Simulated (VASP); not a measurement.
## How speed settings and SCF threshold change a VASP run on TiSi2

A convergence test on TiSi2: the speed settings and SCF threshold. The series runs use LDA. The speed settings tried: KPAR = 1, NCORE = 1; KPAR = 1, NCORE = 2; KPAR = 1, NCORE = 8; KPAR = 2, NCORE = 1; KPAR = 2, NCORE = 4; KPAR = 8, NCORE = 1; LREAL = Auto; NSIM = 1; NSIM = 8; ALGO = Fast; ISYM = 0; PREC = Normal; LPLANE = .FALSE.. The SCF threshold tried: EDIFF = 0.01; EDIFF = 0.001; EDIFF = 1E-04; EDIFF = 1E-05; EDIFF = 1E-06; EDIFF = 1E-08. The start is a computed cell from the Materials Project.

Main program and level: VASP 6.6.1; LDA; plane waves and PAW (Ti_sv, Si).

### 1. Starting point

Symmetry: Cmcm, No. 63, orthorhombic system. Conventional cell: a = 3.530 Å, b = 13.519 Å, c = 3.565 Å, α = 90.00°, β = 90.00°, γ = 90.00°. Nearest to Ti lie 10 Si at 2.58 to 2.81 Å. Nearest to Si lie 2 Si at 2.38 Å and 6 Ti at 2.58 to 2.81 Å. Si has 4 Si at 2.51 Å and 4 Ti at 2.66 to 2.67 Å nearest. Farther neighbours are not listed.

Coordinates:

```xyz
6
Lattice="3.5302 0.0000 0.0000 0.0000 0.0000 3.5652 1.7651 -6.7593 0.0000" Properties=species:S:1:pos:R:3 pbc="T T T"
Ti    1.7651   -5.3653    2.6739
Ti    3.5302   -1.3940    0.8913
Si    1.7651   -0.7875    2.6739
Si    3.5302   -5.9718    0.8913
Si    3.5302   -3.3754    2.6739
Si    1.7651   -3.3839    0.8913
```

### 2. Speed settings: KPAR = 1, NCORE = 1

KPAR splits the ranks over k-points and NCORE shares a band among ranks; these and NSIM or LPLANE change the time, not the physics, while LREAL, PREC, ALGO and ISYM can move both. LDA, the lowest rung, knows the local density alone.

Contents of INCAR:

```
SYSTEM = TiSi2
PREC = Accurate
ENCUT = 400
EDIFF = 1E-06
NELM = 100
ISMEAR = -1
SIGMA = 0.05
LREAL = .FALSE.
ALGO = Normal
GGA = CA
NBANDS = 26
LASPH = .TRUE.
LORBIT = 11
LWAVE = .FALSE.
LCHARG = .FALSE.
KPAR = 1
NCORE = 1
ISIF = 2
```

Contents of POSCAR:

```
TiSi2
1.0
    3.5302100500      0.0000000000      0.0000000000
    0.0000000000      0.0000000000      3.5651739700
    1.7651050250     -6.7592815350      0.0000000000
Ti Si
2 4
Direct
    0.1031180800      0.7500000000      0.7937638400
    0.8968819200      0.2500000000      0.2062361600
    0.4417485500      0.7500000000      0.1165029000
    0.5582514500      0.2500000000      0.8834971000
    0.7503148200      0.7500000000      0.4993703600
    0.2496851800      0.2500000000      0.5006296400
```

Contents of KPOINTS:

```
Automatic mesh
0
Gamma
8 8 8
0 0 0
```

PAW data sets: Ti_sv and Si (PBE family, release 64).

Command:

```console
$ mpirun -np 8 vasp_std
```

What it wrote:

```text
[banner, memory and clock lines left out]
running    8 mpi-ranks, on    1 nodes
 distrk:  each k-point on    8 cores,    1 groups
 distr:  one band on    1 cores,    8 groups

 POSCAR found type information on POSCAR TiSi
 POSCAR found :  2 types and       6 ions
|                                                                             |
|           W    W    AA    RRRRR   N    N  II  N    N   GGGG   !!!           |
|           W    W   A  A   R    R  NN   N  II  NN   N  G    G  !!!           |
|           W    W  A    A  R    R  N N  N  II  N N  N  G       !!!           |
|           W WW W  AAAAAA  RRRRR   N  N N  II  N  N N  G  GGG   !            |
|           WW  WW  A    A  R   R   N   NN  II  N   NN  G    G                |
|           W    W  A    A  R    R  N    N  II  N    N   GGGG   !!!           |
|                                                                             |
|     For optimal performance we recommend to set                             |
|       NCORE = 2 up to number-of-cores-per-socket                            |
|     NCORE specifies how many cores store one orbital (NPAR=cpu/NCORE).      |
|     This setting can greatly improve the performance of VASP for DFT.       |
|     The default, NCORE=1 might be grossly inefficient on modern             |
|     multi-core architectures or massively parallel machines. Do your        |
|     Unfortunately you need to use the default for GW and RPA                |
|     calculations (for HF NCORE is supported but not extensively tested      |
|     yet).                                                                   |
|                                                                             |

|                                                                             |
|               ----> ADVICE to this user running VASP <----                  |
|                                                                             |
|     You enforced a specific xc type in the INCAR file but a different       |
|     [... a line on the potential file left out ...]
|     I HOPE YOU KNOW WHAT YOU ARE DOING!                                     |
|                                                                             |

 LDA part: xc-table for (Slater(with rela. corr.)+CA(PZ))
 , standard interpolation
|                                                                             |
|           W    W    AA    RRRRR   N    N  II  N    N   GGGG   !!!           |
|           W    W   A  A   R    R  NN   N  II  NN   N  G    G  !!!           |
|           W    W  A    A  R    R  N N  N  II  N N  N  G       !!!           |
|           W WW W  AAAAAA  RRRRR   N  N N  II  N  N N  G  GGG   !            |
|           WW  WW  A    A  R   R   N   NN  II  N   NN  G    G                |
|           W    W  A    A  R    R  N    N  II  N    N   GGGG   !!!           |
|                                                                             |
|     The number of bands has been changed from the values supplied in        |
|     The orbitals not found in the WAVECAR file will be initialized with     |
|     random numbers, which is usually adequate. For correlated               |
|     calculations, however, you should redo the groundstate calculation.     |
|     I found NBANDS = 26. Now, NBANDS = 32.                                  |
|                                                                             |

 POSCAR, INCAR and KPOINTS ok, starting setup
 FFT: planning ... GRIDC
 FFT: planning ... GRID_SOFT
 FFT: planning ... GRID
 WAVECAR not read
 entering main loop
       N       E                     dE             d eps       ncg     rms          rms(c)
DAV:   1     0.343007939036E+03    0.34301E+03   -0.15882E+04  6736   0.110E+03
DAV:   2    -0.963604073098E+01   -0.35264E+03   -0.33975E+03  6984   0.355E+02
DAV:   3    -0.461213984224E+02   -0.36485E+02   -0.35817E+02 11224   0.995E+01
DAV:   4    -0.487450544655E+02   -0.26237E+01   -0.26026E+01  9304   0.234E+01
DAV:   5    -0.488715849154E+02   -0.12653E+00   -0.12652E+00  9824   0.457E+00    0.191E+01
DAV:   6    -0.458093091116E+02    0.30623E+01   -0.30290E+01  9280   0.388E+01    0.753E+00
DAV:   7    -0.449796106342E+02    0.82970E+00   -0.76443E+00  8616   0.212E+01    0.577E+00
DAV:   8    -0.448440548014E+02    0.13556E+00   -0.70814E-01  8520   0.637E+00    0.884E-01
DAV:   9    -0.448407885068E+02    0.32663E-02   -0.58599E-02  8960   0.157E+00    0.560E-01
DAV:  10    -0.448407659326E+02    0.22574E-04   -0.93878E-03  9432   0.771E-01    0.215E-01
DAV:  11    -0.448405502332E+02    0.21570E-03   -0.15723E-03  9096   0.306E-01    0.321E-02
DAV:  12    -0.448405446673E+02    0.55659E-05   -0.87704E-05  8448   0.600E-02    0.945E-03
DAV:  13    -0.448405445792E+02    0.88108E-07   -0.54671E-06  8120   0.138E-02
   1 F= -.44840545E+02 E0= -.44834477E+02  d E =-.121351E-01
```

The job ended after 12 s (8 MPI ranks of Intel Xeon 6975P-C (Granite Rapids), shared host; peak memory 1.2 GiB).

The logs omit lines about the potential files and the build; timing stands in the text.

OUTCAR, selected parts (step 2):

```text
ion  position               nearest neighbor table
   1  0.103  0.750  0.794-   4 2.58   4 2.58   4 2.58   4 2.58   5 2.66   5 2.66   6 2.67   6 2.67
                             3 2.81   3 2.81
   2  0.897  0.250  0.206-   3 2.58   3 2.58   3 2.58   3 2.58   6 2.66   6 2.66   5 2.67   5 2.67
                             4 2.81   4 2.81
   3  0.442  0.750  0.117-   4 2.38   4 2.38   2 2.58   2 2.58   2 2.58   2 2.58   1 2.81   1 2.81
                             5 3.13   5 3.13
   4  0.558  0.250  0.883-   3 2.38   3 2.38   1 2.58   1 2.58   1 2.58   1 2.58   2 2.81   2 2.81
                             6 3.13   6 3.13
   5  0.750  0.750  0.499-   6 2.51   6 2.51   6 2.51   6 2.51   1 2.66   1 2.66   2 2.67   2 2.67
                             3 3.13   3 3.13
   6  0.250  0.250  0.501-   5 2.51   5 2.51   5 2.51   5 2.51   2 2.66   2 2.66   1 2.67   1 2.67
                             4 3.13   4 3.13

  LATTYP: Found a base centered orthorhombic cell.
 ALAT       =     3.5302100500
 B/A-ratio  =     3.8293934011
 C/A-ratio  =     1.0099042039

 Subroutine GETGRP returns: Found  8 space group operations
 (whereof  4 operations were pure point group operations)

The static configuration has the point symmetry C_2h.
 The point group associated with its full space group is D_2h.

 Found    105 irreducible k-points:

   k-points           NKPTS =    105   k-points in BZ     NKDIM =    105   number of bands    NBANDS=     32

   dimension x,y,z NGX =    24 NGY =   24 NGZ =   48
   dimension x,y,z NGXF=    48 NGYF=   48 NGZF=   96

   ENCUT  =  400.0 eV  29.40 Ry    5.42 a.u.   5.76  5.81 11.39*2*pi/ulx,y,z

   NELECT =      40.0000    total number of electrons

 k-points in reciprocal lattice and weights: Automatic mesh
   0.00000000  0.00000000  0.00000000       0.002
   0.12500000  0.00000000  0.00000000       0.008
   0.25000000  0.00000000  0.00000000       0.008
   0.37500000  0.00000000 -0.00000000       0.008
   0.50000000  0.00000000  0.00000000       0.004
   0.00000000  0.12500000  0.00000000       0.004
   0.12500000  0.12500000  0.00000000       0.016
   0.25000000  0.12500000  0.00000000       0.016
   0.37500000  0.12500000 -0.00000000       0.016
[...]
0.00000000  0.37500000  0.50000000       0.004
   0.00000000  0.50000000  0.50000000       0.002

 average (electrostatic) potential at core
       1 -69.8499       2 -69.8499       3 -78.7131       4 -78.7131       5 -78.7927
       6 -78.7927

 E-fermi :  10.3107

 k-point     1 :       0.0000    0.0000    0.0000
  band No.  band energies     occupation
    ...
     15       7.7619      2.00000
     16       7.7784      2.00000
     17       8.1527      2.00000
     18       8.2495      2.00000
     19       8.2564      2.00000
     20      10.7721      0.00020
     21      11.0144      0.00000
     22      11.1200      0.00000
     23      11.1847      0.00000
     24      11.6987      0.00000
    ...

 k-point     2 :       0.1250    0.0000    0.0000
  band No.  band energies     occupation
    ...
     15       7.5562      2.00000
     16       7.6606      2.00000
     17       7.8857      2.00000
     18       8.6894      2.00000
     19       8.7604      2.00000
     20      10.5439      0.01868
     21      10.8975      0.00002
     22      11.1706      0.00000
     23      11.2284      0.00000
     24      11.4987      0.00000
    ...

 k-point     3 :       0.2500    0.0000    0.0000
  band No.  band energies     occupation
    ...
     16       7.8521      2.00000
     17       7.8874      2.00000
     18       8.9022      2.00000
     19       9.1316      2.00000
     20       9.7968      1.99993
     21      10.8246      0.00007
     22      11.0963      0.00000
     23      11.2057      0.00000
     24      11.5948      0.00000
     25      11.8601      0.00000
    ...

  Total       -2.7102303     -2.5095282     -2.4271340      0.0000000     -0.0000000      0.0000000
  in kB      -51.0428559    -47.2629535    -45.7111895      0.0000000     -0.0000000      0.0000000
  external PRESSURE =     -48.0056663 kB  Pullay stress =       0.0000000 kB

  energy-cutoff  :      400.00
  volume of cell :       85.07
      direct lattice vectors                 reciprocal lattice vectors
     3.530210050  0.000000000  0.000000000     0.283269263  0.073972359  0.000000000
     0.000000000  0.000000000  3.565173970     0.000000000  0.000000000  0.280491221
     1.765105025 -6.759281535  0.000000000     0.000000000 -0.147944718  0.000000000

 POSITION                                       TOTAL-FORCE (eV/Angst)
 -----------------------------------------------------------------------------------
      1.76511     -5.36527      2.67388         0.000000      0.040373     -0.000000
      3.53021     -1.39401      0.89129         0.000000     -0.040373      0.000000
      1.76511     -0.78748      2.67388         0.000000     -0.137442     -0.000000
      3.53021     -5.97181      0.89129         0.000000      0.137442     -0.000000
      3.53021     -3.37538      2.67388         0.000000      0.007251     -0.000000
      1.76511     -3.38390      0.89129         0.000000     -0.007251     -0.000000
 -----------------------------------------------------------------------------------
    total drift:                                0.000000     -0.000000      0.000000

  FREE ENERGIE OF THE ION-ELECTRON SYSTEM (eV)
  ---------------------------------------------------
  free  energy   TOTEN  =       -44.8405445792 eV

  energy  without entropy=      -44.8284094684  energy(sigma->0) =      -44.83447702

 total charge
# of ion       s       p       d       tot
------------------------------------------
    1        2.163   6.143   2.138  10.444
    2        2.163   6.143   2.138  10.444
    3        0.770   0.917   0.000   1.687
    4        0.770   0.917   0.000   1.687
    5        0.750   0.887   0.000   1.638
    6        0.750   0.887   0.000   1.638
--------------------------------------------------
tot          7.366  15.895   4.277  27.537

[... 3 further parts left out ...]
```

The PAW data sets were made with PBE, though LDA sets exist; this is a small mismatch.

This step gave:

* SCF cycles: 13
* electrons: 40
* bands: 32
* irreducible k-points: 105
* symmetry operations: 8
* free energy (TOTEN): -44.84 eV
* energy at zero smearing: -44.83 eV
* Fermi energy: 10.31 eV
* pressure: -4.801 GPa
* metallic: yes

The series starts at -7.4724 eV an atom and -4.80 GPa, after 13 cycles in 12 s.

### 3. Speed settings: KPAR = 1, NCORE = 2

INCAR, as its differences from that of step 2:

```diff
@@ -16,3 +16,3 @@
 KPAR = 1
-NCORE = 1
+NCORE = 2
 ISIF = 2
```

POSCAR is that of step 2.

KPOINTS is that of step 2.

Command:

```console
$ mpirun -np 8 vasp_std
```

What it wrote:

```text
[banner, memory and clock lines left out]
running    8 mpi-ranks, on    1 nodes
[...]
[... a notice as in an earlier step ...]

 LDA part: xc-table for (Slater(with rela. corr.)+CA(PZ))
 , standard interpolation
|                                                                             |
|           W    W    AA    RRRRR   N    N  II  N    N   GGGG   !!!           |
|           W    W   A  A   R    R  NN   N  II  NN   N  G    G  !!!           |
|           W    W  A    A  R    R  N N  N  II  N N  N  G       !!!           |
|           W WW W  AAAAAA  RRRRR   N  N N  II  N  N N  G  GGG   !            |
|           WW  WW  A    A  R   R   N   NN  II  N   NN  G    G                |
|           W    W  A    A  R    R  N    N  II  N    N   GGGG   !!!           |
|                                                                             |
|     The number of bands has been changed from the values supplied in        |
|     The orbitals not found in the WAVECAR file will be initialized with     |
|     random numbers, which is usually adequate. For correlated               |
|     calculations, however, you should redo the groundstate calculation.     |
|     I found NBANDS = 26. Now, NBANDS = 28.                                  |
|                                                                             |

 POSCAR, INCAR and KPOINTS ok, starting setup
[...]
entering main loop
       N       E                     dE             d eps       ncg     rms          rms(c)
DAV:   1     0.342067767266E+03    0.34207E+03   -0.16270E+04  5888   0.126E+03
DAV:   2    -0.615191428296E+01   -0.34822E+03   -0.33940E+03  5932   0.393E+02
DAV:   3    -0.457421379462E+02   -0.39590E+02   -0.38932E+02 10080   0.113E+02
DAV:   4    -0.487143545176E+02   -0.29722E+01   -0.29547E+01  8224   0.275E+01
[...]
DAV:  11    -0.448405468153E+02    0.33021E-03   -0.27668E-03  8104   0.373E-01    0.235E-02
DAV:  12    -0.448405451101E+02    0.17052E-05   -0.95336E-05  8072   0.682E-02    0.684E-03
DAV:  13    -0.448405446707E+02    0.43940E-06   -0.50616E-06  7080   0.140E-02
   1 F= -.44840545E+02 E0= -.44834477E+02  d E =-.121348E-01
```

Elapsed: 10 s, on 8 MPI ranks; peak memory 1 GiB.

Parts of OUTCAR (step 3):

```text
  Total       -2.7141402     -2.5142823     -2.4313278      0.0000000      0.0000000      0.0000000
  in kB      -51.1164923    -47.3524896    -45.7901732      0.0000000      0.0000000      0.0000000
  external PRESSURE =     -48.0863850 kB  Pullay stress =       0.0000000 kB

 POSITION                                       TOTAL-FORCE (eV/Angst)
 -----------------------------------------------------------------------------------
      1.76511     -5.36527      2.67388         0.000000      0.040837     -0.000000
      3.53021     -1.39401      0.89129         0.000000     -0.040837     -0.000000
      1.76511     -0.78748      2.67388         0.000000     -0.137307     -0.000000
      3.53021     -5.97181      0.89129         0.000000      0.137307     -0.000000
      3.53021     -3.37538      2.67388         0.000000      0.007244      0.000000
      1.76511     -3.38390      0.89129        -0.000000     -0.007244     -0.000000
 -----------------------------------------------------------------------------------
    total drift:                                0.000000     -0.000000      0.000000

  FREE ENERGIE OF THE ION-ELECTRON SYSTEM (eV)
  ---------------------------------------------------
  free  energy   TOTEN  =       -44.8405446707 eV

  energy  without entropy=      -44.8284098354  energy(sigma->0) =      -44.83447725

[... 1 part as in an earlier step ...]

[... 2 further parts left out ...]
[key lines of the parts left out:]
E-fermi :  10.3107
```

Against the first of the series the energy stays within 0.01 meV an atom; the pressure moves by -0.01 GPa, after 13 cycles in 10 s.

### 4. Speed settings: KPAR = 1, NCORE = 8

INCAR, as its differences from that of step 3:

```diff
@@ -16,3 +16,3 @@
 KPAR = 1
-NCORE = 2
+NCORE = 8
 ISIF = 2
```

POSCAR is that of step 3.

KPOINTS is that of step 3.

Command:

```console
$ mpirun -np 8 vasp_std
```

What it wrote:

```text
[banner, memory and clock lines left out]
running    8 mpi-ranks, on    1 nodes
[...]
[... a notice as in an earlier step ...]

 [... a notice as in an earlier step ...]

 LDA part: xc-table for (Slater(with rela. corr.)+CA(PZ))
 , standard interpolation
 POSCAR, INCAR and KPOINTS ok, starting setup
[...]
entering main loop
       N       E                     dE             d eps       ncg     rms          rms(c)
DAV:   1     0.340170042316E+03    0.34017E+03   -0.16643E+04  5492   0.136E+03
DAV:   2    -0.442767659249E+01   -0.34460E+03   -0.33862E+03  5490   0.416E+02
DAV:   3    -0.457705902675E+02   -0.41343E+02   -0.40720E+02  9570   0.120E+02
DAV:   4    -0.486983252503E+02   -0.29277E+01   -0.29128E+01  7406   0.293E+01
[...]
DAV:  11    -0.448405490505E+02    0.23634E-03   -0.26602E-03  7434   0.352E-01    0.251E-02
DAV:  12    -0.448405451067E+02    0.39439E-05   -0.11335E-04  7888   0.786E-02    0.511E-03
DAV:  13    -0.448405445625E+02    0.54418E-06   -0.41088E-06  6240   0.157E-02
   1 F= -.44840545E+02 E0= -.44834477E+02  d E =-.121354E-01
```

It took 11 s on 8 MPI ranks; peak memory 0.91 GiB.

Parts of OUTCAR (step 4):

```text
  Total       -2.7071833     -2.5069222     -2.4239775      0.0000000     -0.0000000      0.0000000
  in kB      -50.9854704    -47.2138738    -45.6517414      0.0000000     -0.0000000      0.0000000
  external PRESSURE =     -47.9503619 kB  Pullay stress =       0.0000000 kB

 POSITION                                       TOTAL-FORCE (eV/Angst)
 -----------------------------------------------------------------------------------
      1.76511     -5.36527      2.67388         0.000000      0.040862      0.000000
      3.53021     -1.39401      0.89129        -0.000000     -0.040862      0.000000
      1.76511     -0.78748      2.67388        -0.000000     -0.137315      0.000000
      3.53021     -5.97181      0.89129         0.000000      0.137315      0.000000
      3.53021     -3.37538      2.67388         0.000000      0.007248     -0.000000
      1.76511     -3.38390      0.89129        -0.000000     -0.007248      0.000000
 -----------------------------------------------------------------------------------
    total drift:                                0.000000     -0.000000      0.000000

  FREE ENERGIE OF THE ION-ELECTRON SYSTEM (eV)
  ---------------------------------------------------
  free  energy   TOTEN  =       -44.8405445625 eV

  energy  without entropy=      -44.8284091698  energy(sigma->0) =      -44.83447687

[... 1 part as in an earlier step ...]

[... 2 further parts left out ...]
[key lines of the parts left out:]
E-fermi :  10.3106
```

Against the first of the series the energy stays within 0.01 meV an atom; the pressure moves by +0.01 GPa, after 13 cycles in 11 s.

[end of part 1 of 4]

[Lines on the potential files, build, host, timing and source positions are cut from VASP's logs without a mark.]

[Logs are printed without paths, hosts, clocks, repeated set-up lines and the standing remarks that a program may print on its own settings, such as how far it seeks lower states.]

[Hosts, paths, dates, database ids (printed as entryN), source tags and the programs' standing remarks are cut or masked in the printed files.]

[A measured line is paired with the nearest computed mode of its activity, which favours agreement.]

[In band tables of VASP the shares of atoms and orbitals are scaled to a sum of 1 inside the atoms' spheres.]
